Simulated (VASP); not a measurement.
# GaI3 (P6/mmm) in VASP: single point with PBE

Aim: the single point of GaI3 with PBE.

Everything below comes from runs of VASP 6.6.1. Logs are shortened: lines on timing, memory, paths and dates and some standing lists are left out, and cuts for length are marked.

## 1. The cell of the first run

The structure is hexagonal, space group P6/mmm (No. 191). The conventional cell has a = 6.707 Å, b = 6.707 Å, c = 4.305 Å, α = 90.00°, β = 90.00°, γ = 120.00°. Ga (site symmetry 6/mmm) has 12 I at 3.98 Å and 2 Ga at 4.30 Å within 5.2 Å. Within 4.4 Å of I (site symmetry mmm) lie 6 I at 3.35 to 4.30 Å and 4 Ga at 3.98 Å.

The cell was generated, and may not be a known phase.

## 2. Single point, PBE

INCAR

```
SYSTEM = GaI3
  ALGO = Fast
  EDIFF = 1E-6
  ENCUT = 520
  GGA = PE
  ISIF = 2
  ISMEAR = 0
  LASPH = .True.
  LCHARG = .True.
  LELF = .True.
  LREAL = .False.
  LVHAR = .True.
  LWAVE = .False.
  NBANDS = 25
  NELM = 100
  PREC = Accurate
  SIGMA = 0.1
```

KPOINTS

```
k-points
0
Gamma
  12 12 10
  0 0 0
```

POSCAR

```
GaI3
1.0
    6.7071332366      0.0000000000      0.0000000000
   -3.3535666183      5.8085477695      0.0000000000
    0.0000000000      0.0000000000      4.3047751845
Ga I
1 3
Direct
    0.0000000000      0.0000000000      0.5000000000
    0.5000000000      0.0000000000      0.0000000000
    0.0000000000      0.5000000000      0.0000000000
    0.5000000000      0.5000000000      0.0000000000
```

Potentials or basis: VASP PAW PBE potentials, release 64 (Ga_d, I).

Run with:

```bash
$ cat potpaw_PBE.64/Ga_d/POTCAR potpaw_PBE.64/I/POTCAR > POTCAR
$ mpirun -np 1 vasp_std > vasp.out
```

OUTCAR:

```text
SYSTEM = GaI3
   EDIFF = 1E-6
   ENCUT = 520
   GGA = PE
   ISIF = 2
   ISMEAR = 0
   LASPH = .True.
   LREAL = .False.
   NELM = 100
   PREC = Accurate

 ion  position               nearest neighbor table
   1  0.000  0.000  0.500-
   2  0.500  0.000  0.000-   3 3.35   4 3.35   4 3.35   3 3.35
   3  0.000  0.500  0.000-   4 3.35   4 3.35   2 3.35   2 3.35
   4  0.500  0.500  0.000-   3 3.35   3 3.35   2 3.35   2 3.35

  LATTYP: Found a hexagonal cell.
 ALAT       =     6.7071332366
 C/A-ratio  =     0.6418204369

  Lattice vectors:

 A1 = (   6.7071332366,   0.0000000000,   0.0000000000)
 A2 = (  -3.3535666183,   5.8085477695,   0.0000000000)
 A3 = (   0.0000000000,   0.0000000000,   4.3047751845)

Analysis of symmetry for initial positions (statically):
=====================================================================
 Subroutine PRICEL returns:
 Original cell was already a primitive cell.

 Routine SETGRP: Setting up the symmetry group for a
 hexagonal supercell.

 Subroutine GETGRP returns: Found 24 space group operations
 (whereof 24 operations were pure point group operations)
 out of a pool of 24 trial point group operations.

The static configuration has the point symmetry D_6h.

Analysis of symmetry for dynamics (positions and initial velocities):
=====================================================================
 Subroutine PRICEL returns:
 Original cell was already a primitive cell.

 Routine SETGRP: Setting up the symmetry group for a
 hexagonal supercell.

 Subroutine GETGRP returns: Found 24 space group operations
 (whereof 24 operations were pure point group operations)
 out of a pool of 24 trial point group operations.

The dynamic configuration has the point symmetry D_6h.

 Subroutine INISYM returns: Found 24 space group operations
 (whereof 24 operations are pure point group operations),
 and found     1 'primitive' translations

----------------------------------------------------------------------------------------

                                     Primitive cell

  volume of cell :     167.7085

  direct lattice vectors                    reciprocal lattice vectors
     6.707133237  0.000000000  0.000000000     0.149094996  0.086080036  0.000000000
    -3.353566618  5.808547769  0.000000000     0.000000000  0.172160072  0.000000000
     0.000000000  0.000000000  4.304775185     0.000000000  0.000000000  0.232300168

  length of vectors
     6.707133237  6.707133237  4.304775185     0.172160072  0.172160072  0.232300168

  position of ions in fractional coordinates (direct lattice)
     0.000000000  0.000000000  0.500000000
     0.500000000  0.000000000  0.000000000
     0.000000000  0.500000000  0.000000000
     0.500000000  0.500000000  0.000000000

  ion indices of the primitive-cell ions
   primitive index   ion index
                 1           1
                 2           2
                 3           3
                 4           4

----------------------------------------------------------------------------------------

 KPOINTS: k-points

Automatic generation of k-mesh.
 Grid dimensions read from file:
 generate k-points for:   12   12   10

 Generating k-lattice:

  Cartesian coordinates                     Fractional coordinates (reciprocal lattice)
     0.012424583  0.007173336  0.000000000     0.083333333  0.000000000  0.000000000
     0.000000000  0.014346673  0.000000000     0.000000000  0.083333333  0.000000000
     0.000000000  0.000000000  0.023230017     0.000000000  0.000000000  0.100000000

  Length of vectors
     0.014346673  0.014346673  0.023230017

  Shift w.r.t. Gamma in fractional coordinates (k-lattice)
     0.000000000  0.000000000  0.000000000

 Subroutine IBZKPT returns following result:
 ===========================================

 Found    114 irreducible k-points:

 Following reciprocal coordinates:
            Coordinates               Weight
  0.000000  0.000000  0.000000      1.000000
  0.083333 -0.000000  0.000000      6.000000
  0.166667 -0.000000  0.000000      6.000000
  0.250000 -0.000000  0.000000      6.000000
  0.333333 -0.000000  0.000000      6.000000
  0.416667 -0.000000  0.000000      6.000000
[... 16 lines left out ...]
  0.250000 -0.000000  0.100000     12.000000
  0.333333 -0.000000  0.100000     12.000000
 [... further k-points ...]
   k-points           NKPTS =    114   k-points in BZ     NKDIM =    114   number of bands    NBANDS=     25
   number of dos      NEDOS =    301   number of ions     NIONS =      4
   total plane-waves  NPLWV =  80000
   dimension x,y,z NGX =    50 NGY =   50 NGZ =   32
   dimension x,y,z NGXF=   100 NGYF=  100 NGZF=   64
   ions per type =               1   3
   NGX,Y,Z   is equivalent  to a cutoff of  12.39, 12.39, 12.36 a.u.
   NGXF,Y,Z  is equivalent  to a cutoff of  24.79, 24.79, 24.72 a.u.
 SYSTEM =  GaI3
   PREC   = accura    normal or accurate (medium, high low for compatibility)
   ISTART =      0    job   : 0-new  1-cont  2-samecut
   ICHARG =      2    charge: 1-file 2-atom 10-const
   ISPIN  =      1    spin polarized calculation?
   LNONCOLLINEAR =      F non collinear calculations
   LSORBIT =      F    spin-orbit coupling
   LASPH  =      T    aspherical Exc in radial PAW
   ENCUT  =  520.0 eV  38.22 Ry    6.18 a.u.  12.47 12.47  8.00*2*pi/ulx,y,z
   NELM   =    100;   NELMIN=  2; NELMDL= -5     # of ELM steps
   EDIFF  = 0.1E-05   stopping-criterion for ELM
   LREAL  =      F    real-space projection
[... 7 lines left out ...]
   TEBEG  =    0.0;   TEEND  =   0.0 temperature during run
   PSTRESS=    0.0 pullay stress
   NELECT =      34.0000    total number of electrons
   NUPDOWN=      -1.0000    fix difference up-down
   EMIN   =  10.00;   EMAX   =-10.00  energy-range for DOS
   EFERMI =   0.00;   METHOD = LEGACY
   ISMEAR =     0;   SIGMA  =   0.10  broadening in eV -4-tet -1-fermi 0-gaus
   EFERMI_NEDOS =   21; number of points for ismear=-14 and -15
   IALGO  =     68    algorithm
   IMIX   =      4    mixing-type and parameters
     AMIX     =   0.40;   BMIX     =  1.00
     AMIX_MAG =   1.60;   BMIX_MAG =  1.00
  volume/ion in A,a.u.               =      41.93       282.94
  Fermi-wavevector in a.u.,A,eV,Ry     =   0.961722  1.817391 12.584150  0.924909
  Thomas-Fermi vector in A             =   2.091118
   LORBIT       =      0    0 simple, 1 ext, 2 COOP (PROOUT), +10 PAW based schemes
   GGA     = PE    functional components
   LHFCALC =     F    Hartree Fock is set to
   AEXX    =    0.0000 exact exchange contribution
   IVDW    =     0    specifies the selected vdW correction
   LEPSILON=     F    determine dielectric tensor
   LRPA    =     F    only Hartree local field effects (RPA)
 non-spin polarized calculation
 RMM-DIIS sequential band-by-band and
 Gauss-broadening in eV      SIGMA  =   0.10
  energy-cutoff  :      520.00
  volume of cell :      167.71
 maximum number of plane-waves:      4588
 NGX is ok and might be reduce to    50
   NGX = 25   NGY = 25   NGZ = 17

 number of electron      33.9999998 magnetization

 Free energy of the ion-electron system (eV)
  ---------------------------------------------------
  ext. energy  EPLUGINS =         0.00000000
  ---------------------------------------------------
  free energy    TOTEN  =        -6.89089179 eV

  energy without entropy =       -6.88198047  energy(sigma->0) =       -6.88643613

 E-fermi :   2.8301     XC(G=0):  -7.9240

 val. band max:        2.8182307582   @ k =   0.0000   0.0000   0.5000
 cond. band min:       2.8303965343   @ k =   0.0833  -0.0000   0.5000
 fundamental gap:      0.0121657761
 Fermi energy:         2.8300780921

 k-point     1 :       0.0000    0.0000    0.0000
  band No.  band energies     occupation
      1     -13.0528      2.00000
      2     -13.0440      2.00000
      3     -13.0440      2.00000
      4     -13.0392      2.00000
      5     -13.0392      2.00000
      6     -10.6403      2.00000
[... 17 lines left out ...]
     24       9.0403      0.00000
     25       9.0748      0.00000

 k-point     2 :       0.0833   -0.0000    0.0000
  band No.  band energies     occupation
      1     -13.0528      2.00000
      2     -13.0440      2.00000
      3     -13.0440      2.00000
      4     -13.0392      2.00000
      5     -13.0392      2.00000
      6     -10.6226      2.00000
[... 17 lines left out ...]
     24       9.0807      0.00000
     25       9.1970      0.00000

 k-point     3 :       0.1667   -0.0000    0.0000
  band No.  band energies     occupation
      1     -13.0528      2.00000
      2     -13.0440      2.00000
      3     -13.0440      2.00000
      4     -13.0392      2.00000
      5     -13.0391      2.00000
      6     -10.5704      2.00000
[... 17 lines left out ...]
     24       9.2363      0.00000
     25       9.6713      0.00000

 k-point     4 :       0.2500   -0.0000    0.0000
  band No.  band energies     occupation
      1     -13.0528      2.00000
      2     -13.0440      2.00000
      3     -13.0440      2.00000
      4     -13.0392      2.00000
      5     -13.0391      2.00000
      6     -10.4869      2.00000
[... 17 lines left out ...]
     24       9.4981      0.00000
     25      10.0647      0.00000

 k-point     5 :       0.3333   -0.0000    0.0000
  band No.  band energies     occupation
      1     -13.0528      2.00000
      2     -13.0440      2.00000
      3     -13.0440      2.00000
      4     -13.0392      2.00000
      5     -13.0390      2.00000
      6     -10.3798      2.00000
[... 17 lines left out ...]
     24       9.4369      0.00000
     25      10.2843      0.00000

 k-point     6 :       0.4167   -0.0000    0.0000
  band No.  band energies     occupation
      1     -13.0528      2.00000
      2     -13.0440      2.00000
      3     -13.0440      2.00000
      4     -13.0392      2.00000
      5     -13.0389      2.00000
      6     -10.2691      2.00000
[... 17 lines left out ...]
     24       9.3904      0.00000
     25      10.3171      0.00000
[... 393 lines left out ...]
 k-point    21 :       0.0833   -0.0000    0.1000
  band No.  band energies     occupation
      1     -13.0521      2.00000
      2     -13.0442      2.00000
      3     -13.0442      2.00000
      4     -13.0392      2.00000
      5     -13.0391      2.00000
      6     -10.6081      2.00000
[... 17 lines left out ...]
     24       9.1249      0.00000
     25       9.3508      0.00000

 k-point    22 :       0.1667   -0.0000    0.1000
  band No.  band energies     occupation
      1     -13.0521      2.00000
      2     -13.0443      2.00000
      3     -13.0442      2.00000
      4     -13.0391      2.00000
      5     -13.0391      2.00000
      6     -10.5559      2.00000
[... 17 lines left out ...]
     24       9.1748      0.00000
     25       9.6738      0.00000

 k-point    23 :       0.2500   -0.0000    0.1000
  band No.  band energies     occupation
      1     -13.0521      2.00000
      2     -13.0443      2.00000
      3     -13.0442      2.00000
      4     -13.0391      2.00000
      5     -13.0390      2.00000
      6     -10.4726      2.00000
[... 17 lines left out ...]
     24       9.3186      0.00000
     25      10.0412      0.00000

 k-point    24 :       0.3333   -0.0000    0.1000
  band No.  band energies     occupation
      1     -13.0521      2.00000
      2     -13.0443      2.00000
      3     -13.0443      2.00000
      4     -13.0391      2.00000
      5     -13.0390      2.00000
      6     -10.3657      2.00000
[... 17 lines left out ...]
     24       9.6217      0.00000
     25      10.1560      0.00000

 [... further k-points ...]

------------------------ aborting loop because EDIFF is reached ----------------------------------------

  FORCE on cell =-STRESS in cart. coord.  units (eV):
  Direction    XX          YY          ZZ          XY          YZ          ZX
  --------------------------------------------------------------------------------------
  -------------------------------------------------------------------------------------
  Total       -0.0060189     -0.0060189      0.0209803      0.0000000      0.0000000      0.0000000
  in kB       -0.0575008     -0.0575008      0.2004325      0.0000000      0.0000000      0.0000000
  external PRESSURE =       0.0284770 kB  Pullay stress =       0.0000000 kB

 VOLUME and BASIS-vectors are now :
 -----------------------------------------------------------------------------
  energy-cutoff  :      520.00
  volume of cell :      167.71
      direct lattice vectors                 reciprocal lattice vectors
     6.707133237  0.000000000  0.000000000     0.149094996  0.086080036  0.000000000
    -3.353566618  5.808547769  0.000000000     0.000000000  0.172160072  0.000000000
     0.000000000  0.000000000  4.304775185     0.000000000  0.000000000  0.232300168

 POSITION                                       TOTAL-FORCE (eV/Angst)
 -----------------------------------------------------------------------------------
      0.00000      0.00000      2.15239         0.000000      0.000000      0.000000
      3.35357      0.00000      0.00000        -0.000000      0.000000      0.000000
     -1.67678      2.90427      0.00000        -0.000000      0.000000      0.000000
      1.67678      2.90427      0.00000         0.000000      0.000000      0.000000
 -----------------------------------------------------------------------------------
    total drift:                               -0.000000      0.000000     -0.000000

  FREE ENERGIE OF THE ION-ELECTRON SYSTEM (eV)
  ---------------------------------------------------
  free  energy   TOTEN  =        -6.8908917909 eV

  energy  without entropy=       -6.8819804719  energy(sigma->0) =       -6.88643613
```

Wall time 4.3 min (1 thread of Intel Xeon 6975P-C (Granite Rapids), shared host); peak memory 0.58 GiB.

What came out:

* Free energy: -6.8909 eV
* Pressure: 0.0 GPa
* Band gap on the k mesh: zero (bands 17 and 18 overlap by 1.25 eV)

Caveat: spin-orbit coupling is left out, which moves the levels of the heavy elements.
